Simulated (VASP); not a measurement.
Here is the system:

```yaml
crystal:
  lattice:
    - [0.00000, 2.69228, 2.69228]
    - [2.69228, 0.00000, 2.69228]
    - [2.69228, 2.69228, 0.00000]
  atoms:
    - { symbol: Si, position: [0.25000, 0.25000, 0.25000] }
    - { symbol: Si, position: [0.75000, 0.75000, 0.75000] }
    - { symbol: Ni, position: [0.00000, 0.00000, 0.00000] }
```

Level of theory: r2SCAN meta-GGA, VASP's PBE PAW potentials (set 64) (plane waves; VASP). Settings: 480 eV cut-off, 14×14×14 Γ-centred mesh, first-order Methfessel-Paxton smearing of 0.10 eV, potentials Si Ni.

Each row applies one change to this cell, which was relaxed at other settings and keeps the small stress of the first row; at a fixed cut-off the stress holds a Pulay part, so it need not integrate to ΔE exactly. Stress is in GPa, positive when the cell is compressed.

```csv
change,ΔE (meV/atom),σxx,σyy,σzz,"largest shear component, with its sign (GPa)",largest force (eV/Å)
none,0.0,0.03,0.03,0.03,0.00,0.000
biaxial strain of +0.5 % in the xy plane,0.6,-1.60,-1.60,-1.31,0.00,0.000
biaxial strain of -0.5 % in the xy plane,0.7,1.66,1.66,1.41,0.00,0.000
biaxial strain of -1.0 % in the xy plane,2.8,3.44,3.44,2.95,0.00,0.000
biaxial strain of -2.5 % in the xy plane,18.5,9.72,9.72,8.08,0.00,0.000
```

Failed runs are left out, and for metals the shear rows, which the mesh's noise covers.

The compound is NiSi2 in the fluorite structure. The run is not spin-polarised, so no magnetic state was tried.
